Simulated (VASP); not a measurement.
```xyz
4
Lattice="0.0000 2.8916 2.8916 2.8916 0.0000 2.8916 2.8916 2.8916 0.0000" Properties=species:S:1:pos:R:3 pbc="T T T"
Ga     0.0000     0.0000     0.0000
Fe     2.8916     2.8916     2.8916
Fe     4.3374     4.3374     4.3374
Fe     1.4458     1.4458     1.4458
```

The base run (VASP): PBE GGA, plane waves, VASP's PBE PAW potentials (set 64). Run with 400 eV cut-off, 8×8×8 Γ-centred mesh, first-order Methfessel-Paxton smearing of 0.10 eV, potentials Ga_d Fe.

The run has a spin-polarised start.

One setting is varied; ΔE counts from the base run. The base run took about 50 core-seconds. The timings are rough (shared machines, no repeats); factors under 2 mean little.

Pressures at a finite cut-off, here 400 eV, hold a Pulay part, which wasn't tested here.

```csv
setting,cost over the base run,electronic steps,ΔE (meV/atom),pressure (GPa)
base run,reference,17,0.0,-2.91
ISYM = 1,within a factor of 2,17,0.0,-2.91
SYMPREC = 1E-3,within a factor of 2,17,0.0,-2.91
ISYM = 0,?,17,0.0,-2.85
```

Problem. Fill in the missing entry.

Solution. 
- ISYM = 0, cost over the base run: about 6 times

The small shift in pressure at ISYM = 0 is numerical: the crystal and its magnetic state are the same with symmetry switched off.

Left out are runs that failed, have no time on record or changed the cell.

The structure comes from a computed database's GaFe3 entry (Fm-3m); how it stands against other phases isn't given here. The cell was not relaxed at this level.
